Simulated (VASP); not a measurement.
# PtI4 (Im-3m) in VASP: relaxation of cell and atoms with PBE

Aim: the relaxation of cell and atoms of PtI4 with PBE.

Everything below comes from runs of VASP 6.6.1. Logs are shortened: lines on timing, memory, paths and dates and some standing lists are left out, and cuts for length are marked.

## Step 1: The cell of the first run

Symmetry: Im-3m, No. 229, cubic system. The conventional cell has a = 7.530 Å, b = 7.530 Å, c = 7.530 Å, α = 90.00°, β = 90.00°, γ = 90.00°. Within 4.3 Å of Pt (site symmetry m-3m) lie 8 I at 3.26 Å. Within 4.3 Å of I (site symmetry -3m) lie 2 Pt at 3.26 Å and 6 I at 3.77 Å.

The cell was generated, and may not be a known phase.

## Step 2: Relaxation of cell and atoms, PBE

INCAR

```
  ALGO = Normal
  EDIFF = 1E-7
  EDIFFG = -0.08
  ENCUT = 500
  GGA = PE
  GGA_COMPAT = F
  IBRION = 2
  ISIF = 3
  ISMEAR = 0
  LASPH = T
  LCHARG = F
  LREAL = F
  LWAVE = F
  NELM = 120
  NELMIN = 4
  NSW = 36
  PREC = Accurate
  SIGMA = 0.15
```

KPOINTS

```
k-points
0
Gamma
  2 2 2
```

POSCAR

```
PtI4
1.0
   -3.7651760700      3.7651760700      3.7651760700
    3.7651760700     -3.7651760700      3.7651760700
    3.7651760700      3.7651760700     -3.7651760700
Pt I
1 4
Direct
    0.0000000000      0.0000000000      0.0000000000
    0.5000000000      0.5000000000      0.5000000000
    0.0000000000      0.0000000000      0.5000000000
    0.0000000000      0.5000000000      0.0000000000
    0.5000000000      0.0000000000      0.0000000000
```

Potentials or basis: VASP PAW PBE potentials, release 64 (Pt, I).

On the command line:

```
cat potpaw_PBE.64/Pt/POTCAR potpaw_PBE.64/I/POTCAR > POTCAR
mpirun -np 1 vasp_std > vasp.out
```

OUTCAR:

```text
EDIFF = 1E-7
   EDIFFG = -0.08
   ENCUT = 500
   GGA = PE
   IBRION = 2
   ISIF = 3
   ISMEAR = 0
   LASPH = T
   LREAL = F
   NELM = 120
   NELMIN = 4
   NSW = 36
   PREC = Accurate

 ion  position               nearest neighbor table
   1  0.000  0.000  0.000-   2 3.26   3 3.26   4 3.26   5 3.26   3 3.26   4 3.26   5 3.26   2 3.26

   2  0.500  0.500  0.500-   1 3.26   1 3.26
   3  0.000  0.000  0.500-   1 3.26   1 3.26
   4  0.000  0.500  0.000-   1 3.26   1 3.26
   5  0.500  0.000  0.000-   1 3.26   1 3.26

  LATTYP: Found a body centered cubic cell.
 ALAT       =     7.5303521400

  Lattice vectors:

 A1 = (  -3.7651760700,   3.7651760700,   3.7651760700)
 A2 = (   3.7651760700,  -3.7651760700,   3.7651760700)
 A3 = (   3.7651760700,   3.7651760700,  -3.7651760700)

Analysis of symmetry for initial positions (statically):
=====================================================================
 Subroutine PRICEL returns:
 Original cell was already a primitive cell.

 Routine SETGRP: Setting up the symmetry group for a
 body centered cubic supercell.

 Subroutine GETGRP returns: Found 48 space group operations
 (whereof 48 operations were pure point group operations)
 out of a pool of 48 trial point group operations.

The static configuration has the point symmetry O_h .

Analysis of symmetry for dynamics (positions and initial velocities):
=====================================================================
 Subroutine PRICEL returns:
 Original cell was already a primitive cell.

 Routine SETGRP: Setting up the symmetry group for a
 body centered cubic supercell.

 Subroutine GETGRP returns: Found 48 space group operations
 (whereof 48 operations were pure point group operations)
 out of a pool of 48 trial point group operations.

The dynamic configuration has the point symmetry O_h .

 Subroutine INISYM returns: Found 48 space group operations
 (whereof 48 operations are pure point group operations),
 and found     1 'primitive' translations

----------------------------------------------------------------------------------------

                                     Primitive cell

  volume of cell :     213.5088

  direct lattice vectors                    reciprocal lattice vectors
    -3.765176070  3.765176070  3.765176070     0.000000000  0.132795915  0.132795915
     3.765176070 -3.765176070  3.765176070     0.132795915  0.000000000  0.132795915
     3.765176070  3.765176070 -3.765176070     0.132795915  0.132795915  0.000000000

  length of vectors
     6.521476253  6.521476253  6.521476253     0.187801784  0.187801784  0.187801784

  position of ions in fractional coordinates (direct lattice)
     0.000000000  0.000000000  0.000000000
     0.500000000  0.500000000  0.500000000
     0.000000000  0.000000000  0.500000000
     0.000000000  0.500000000  0.000000000
     0.500000000  0.000000000  0.000000000

  ion indices of the primitive-cell ions
   primitive index   ion index
                 1           1
                 2           2
                 3           3
                 4           4
                 5           5

----------------------------------------------------------------------------------------

 KPOINTS: k-points

Automatic generation of k-mesh.
 Grid dimensions read from file:
 generate k-points for:    2    2    2

 Generating k-lattice:

  Cartesian coordinates                     Fractional coordinates (reciprocal lattice)
     0.000000000  0.066397957  0.066397957     0.500000000  0.000000000  0.000000000
     0.066397957  0.000000000  0.066397957     0.000000000  0.500000000  0.000000000
     0.066397957  0.066397957  0.000000000     0.000000000  0.000000000  0.500000000

  Length of vectors
     0.093900892  0.093900892  0.093900892

  Shift w.r.t. Gamma in fractional coordinates (k-lattice)
     0.000000000  0.000000000  0.000000000

 Subroutine IBZKPT returns following result:
 ===========================================

 Found      3 irreducible k-points:

 Following reciprocal coordinates:
            Coordinates               Weight
  0.000000  0.000000  0.000000      1.000000
  0.500000  0.000000  0.000000      6.000000
  0.500000  0.500000  0.500000      1.000000
   k-points           NKPTS =      3   k-points in BZ     NKDIM =      3   number of bands    NBANDS=     23
   number of dos      NEDOS =    301   number of ions     NIONS =      5
   total plane-waves  NPLWV = 110592
   dimension x,y,z NGX =    48 NGY =   48 NGZ =   48
   dimension x,y,z NGXF=    96 NGYF=   96 NGZF=   96
   ions per type =               1   4
   NGX,Y,Z   is equivalent  to a cutoff of  12.24, 12.24, 12.24 a.u.
   NGXF,Y,Z  is equivalent  to a cutoff of  24.47, 24.47, 24.47 a.u.
 SYSTEM =  unknown system
   PREC   = accura    normal or accurate (medium, high low for compatibility)
   ISTART =      0    job   : 0-new  1-cont  2-samecut
   ICHARG =      2    charge: 1-file 2-atom 10-const
   ISPIN  =      1    spin polarized calculation?
   LNONCOLLINEAR =      F non collinear calculations
   LSORBIT =      F    spin-orbit coupling
   LASPH  =      T    aspherical Exc in radial PAW
   ENCUT  =  500.0 eV  36.75 Ry    6.06 a.u.  11.89 11.89 11.89*2*pi/ulx,y,z
   NELM   =    120;   NELMIN=  4; NELMDL= -5     # of ELM steps
   EDIFF  = 0.1E-06   stopping-criterion for ELM
   LREAL  =      F    real-space projection
   EDIFFG = -.8E-01   stopping-criterion for IOM
   NSW    =     36    number of steps for IOM
   IBRION =      2    ionic relax: 0-MD 1-quasi-New 2-CG
   NFREE  =      1    steps in history (QN), initial steepest desc. (CG)
   ISIF   =      3    stress and relaxation
   ISYM   =      2    0-nonsym 1-usesym 2-fastsym
   POTIM  = 0.5000    time-step for ionic-motion
   TEBEG  =    0.0;   TEEND  =   0.0 temperature during run
   PSTRESS=    0.0 pullay stress
   NELECT =      38.0000    total number of electrons
   NUPDOWN=      -1.0000    fix difference up-down
   EMIN   =  10.00;   EMAX   =-10.00  energy-range for DOS
   EFERMI =   0.00;   METHOD = LEGACY
   ISMEAR =     0;   SIGMA  =   0.15  broadening in eV -4-tet -1-fermi 0-gaus
   EFERMI_NEDOS =   21; number of points for ismear=-14 and -15
   IALGO  =     38    algorithm
   IMIX   =      4    mixing-type and parameters
     AMIX     =   0.40;   BMIX     =  1.00
     AMIX_MAG =   1.60;   BMIX_MAG =  1.00
  volume/ion in A,a.u.               =      42.70       288.17
  Fermi-wavevector in a.u.,A,eV,Ry     =   0.920868  1.740188 11.537713  0.847998
  Thomas-Fermi vector in A             =   2.046221
   LORBIT       =      0    0 simple, 1 ext, 2 COOP (PROOUT), +10 PAW based schemes
   GGA     = PE    functional components
   LHFCALC =     F    Hartree Fock is set to
   AEXX    =    0.0000 exact exchange contribution
   IVDW    =     0    specifies the selected vdW correction
   LEPSILON=     F    determine dielectric tensor
   LRPA    =     F    only Hartree local field effects (RPA)
 conjugate gradient relaxation of ions
 non-spin polarized calculation
 Gauss-broadening in eV      SIGMA  =   0.15
  energy-cutoff  :      500.00
  volume of cell :      213.51
 maximum number of plane-waves:      5440
 NGX is ok and might be reduce to    48
   NGX = 23   NGY = 23   NGZ = 23

--------------------------------------- Ionic step        1  -------------------------------------------

 number of electron      37.9999992 magnetization

 Free energy of the ion-electron system (eV)
  ---------------------------------------------------
  ext. energy  EPLUGINS =         0.00000000
  ---------------------------------------------------
  free energy    TOTEN  =       -10.24641036 eV

  energy without entropy =      -10.16014336  energy(sigma->0) =      -10.20327686

------------------------ aborting loop because EDIFF is reached ----------------------------------------

  FORCE on cell =-STRESS in cart. coord.  units (eV):
  Direction    XX          YY          ZZ          XY          YZ          ZX
  --------------------------------------------------------------------------------------
  -------------------------------------------------------------------------------------
  Total       -8.0766591     -8.0766591     -8.0766591      0.0000000      0.0000000      0.0000000
  in kB      -60.6075145    -60.6075145    -60.6075145      0.0000000      0.0000000      0.0000000
  external PRESSURE =     -60.6075145 kB  Pullay stress =       0.0000000 kB

 VOLUME and BASIS-vectors are now :
 -----------------------------------------------------------------------------
  energy-cutoff  :      500.00
  volume of cell :      213.51
      direct lattice vectors                 reciprocal lattice vectors
    -3.765176070  3.765176070  3.765176070     0.000000000  0.132795915  0.132795915
     3.765176070 -3.765176070  3.765176070     0.132795915  0.000000000  0.132795915
     3.765176070  3.765176070 -3.765176070     0.132795915  0.132795915  0.000000000

 POSITION                                       TOTAL-FORCE (eV/Angst)
 -----------------------------------------------------------------------------------
      0.00000      0.00000      0.00000         0.000000     -0.000000      0.000000
      1.88259      1.88259      1.88259        -0.000000     -0.000000      0.000000
      1.88259      1.88259     -1.88259         0.000000     -0.000000     -0.000000
      1.88259     -1.88259      1.88259        -0.000000      0.000000     -0.000000
     -1.88259      1.88259      1.88259         0.000000      0.000000      0.000000
 -----------------------------------------------------------------------------------
    total drift:                                0.000000      0.000000     -0.000000

  FREE ENERGIE OF THE ION-ELECTRON SYSTEM (eV)
  ---------------------------------------------------
  free  energy   TOTEN  =       -10.2464103639 eV

  energy  without entropy=      -10.1601433609  energy(sigma->0) =      -10.20327686

--------------------------------------- Ionic step        2  -------------------------------------------

 number of electron      37.9999994 magnetization

 E-fermi :   4.8181     XC(G=0):  -9.0012

 val. band max:        4.7774125755   @ k =   0.5000   0.0000   0.0000
 cond. band min:       5.0227518525   @ k =   0.0000   0.0000   0.0000
 fundamental gap:      0.2453392771
 Fermi energy:         4.8180582470

 k-point     1 :       0.0000    0.0000    0.0000
  band No.  band energies     occupation
      1      -9.1706      2.00000
      2      -7.5026      2.00000
      3      -7.5026      2.00000
      4      -7.5026      2.00000
      5       0.1963      2.00000
      6       0.1963      2.00000
[... 15 lines left out ...]
     22       5.6297      0.00000
     23       8.7793      0.00000
[... 72 lines left out ...]
 POSITION                                       TOTAL-FORCE (eV/Angst)
 -----------------------------------------------------------------------------------
      0.00000      6.94353      0.00000         0.000000      0.000000     -0.000000
      1.73588      1.73588      1.73588         0.000000      0.000000      0.000000
     -1.73588      5.20765      1.73588         0.000000     -0.000000      0.000000
     -1.73588      1.73588      5.20765        -0.000000     -0.000000     -0.000000
     -1.73588      1.73588      1.73588         0.000000      0.000000      0.000000
 -----------------------------------------------------------------------------------
    total drift:                                0.000000      0.000000     -0.000000

  FREE ENERGIE OF THE ION-ELECTRON SYSTEM (eV)
  ---------------------------------------------------
  free  energy   TOTEN  =       -11.5461436635 eV

  energy  without entropy=      -11.4807228891  energy(sigma->0) =      -11.51343328

--------------------------------------- Ionic step        3  -------------------------------------------

 number of electron      37.9999997 magnetization

 Free energy of the ion-electron system (eV)
  ---------------------------------------------------
  ext. energy  EPLUGINS =         0.00000000
  ---------------------------------------------------
  free energy    TOTEN  =       -11.56982025 eV

  energy without entropy =      -11.50641613  energy(sigma->0) =      -11.53811819

 E-fermi :   5.2356     XC(G=0):  -9.1428

 val. band max:        5.1933953834   @ k =   0.5000   0.0000   0.0000
 cond. band min:       5.4556381290   @ k =   0.5000   0.5000   0.5000
 fundamental gap:      0.2622427456
 Fermi energy:         5.2355528610

 k-point     1 :       0.0000    0.0000    0.0000
  band No.  band energies     occupation
      1      -8.9779      2.00000
      2      -7.1877      2.00000
      3      -7.1877      2.00000
      4      -7.1877      2.00000
      5       0.4000      2.00000
      6       0.4000      2.00000
[... 15 lines left out ...]
     22       6.1033      0.00000
     23       9.0335      0.00000
[... 72 lines left out ...]
 POSITION                                       TOTAL-FORCE (eV/Angst)
 -----------------------------------------------------------------------------------
      0.00000     -0.00000      0.00000         0.000000      0.000000     -0.000000
      1.71805      1.71805      1.71805        -0.000000     -0.000000      0.000000
      1.71805      1.71805     -1.71805        -0.000000     -0.000000     -0.000000
      1.71805     -1.71805      1.71805        -0.000000      0.000000      0.000000
     -1.71805      1.71805      1.71805         0.000000      0.000000     -0.000000
 -----------------------------------------------------------------------------------
    total drift:                                0.000000      0.000000     -0.000000

  FREE ENERGIE OF THE ION-ELECTRON SYSTEM (eV)
  ---------------------------------------------------
  free  energy   TOTEN  =       -11.5698202471 eV

  energy  without entropy=      -11.5064161294  energy(sigma->0) =      -11.53811819

 reached required accuracy - stopping structural energy minimisation
```

Run time: 99 s. Hardware: 1 thread of Intel Xeon (Emerald Rapids), shared host; peak memory 0.34 GiB.

Results:

| Property | Result |
| --- | --- |
| Free energy | -11.5698 eV |
| Relaxed volume | 32.46 Å³/atom |
| Relaxed cell | a = 5.952 Å, b = 5.952 Å, c = 5.952 Å, α = 109.47°, β = 109.47°, γ = 109.47° |
| Space group after relaxing (to 0.1 Å) | Im-3m (No. 229) |
| Energy gained by relaxing | 264.7 meV/atom |
| Ionic steps | 3 |
| Pressure after relaxing | 0.0 GPa |
| Band gap on the k mesh | zero (bands 19 and 20 overlap by 1.58 eV) |

The path:
| step | energy change (eV) | largest force (eV/Å) | pressure (GPa) | volume (Å³) |
| --- | --- | --- | --- | --- |
| 1 | 0.0000 | 0.0000 | -6.06 | 213.51 |
| 2 | -1.2997 | 0.0000 | -1.39 | 167.38 |
| 3 | -1.3234 | 0.0000 | -0.05 | 162.28 |

Final structure:
```cif
data_structure
_symmetry_space_group_name_H-M 'P 1'
_symmetry_Int_Tables_number 1
_cell_length_a 5.9515
_cell_length_b 5.9515
_cell_length_c 5.9515
_cell_angle_alpha 109.471
_cell_angle_beta 109.471
_cell_angle_gamma 109.471
_cell_volume 162.28
loop_
_atom_site_label
_atom_site_type_symbol
_atom_site_fract_x
_atom_site_fract_y
_atom_site_fract_z
_atom_site_occupancy
Pt1 Pt 0.00000 0.00000 0.00000 1
I1 I 0.50000 0.50000 0.50000 1
I2 I 0.00000 0.00000 0.50000 1
I3 I 0.00000 0.50000 0.00000 1
I4 I 0.50000 0.00000 0.00000 1
```

Levels at points of the mesh, in eV from the Fermi level:
```tsv
k point	band 16	band 17	band 18	band 19	band 20	band 21	band 22	band 23
(0.00, 0.00, 0.00)	-0.97	-0.71	-0.71	-0.71	0.23	0.87	0.87	3.80
(0.50, 0.00, 0.00)	-1.73	-1.66	-1.35	-0.53	-0.04	1.33	3.24	4.75
(0.50, 0.50, 0.50)	0.22	0.22	0.22	1.53	1.53	1.53	3.91	3.91
```

Caveat: the k points lie up to 0.65 Å⁻¹ apart in the final cell, too coarse for converged energies and pressures of a metal; the volume moved by over 15 % at a fixed basis, so the end points are rough; spin-orbit coupling is left out, which moves the levels of the heavy elements.

The gap in the log of VASP goes by the Fermi energy; the results here count the filled bands.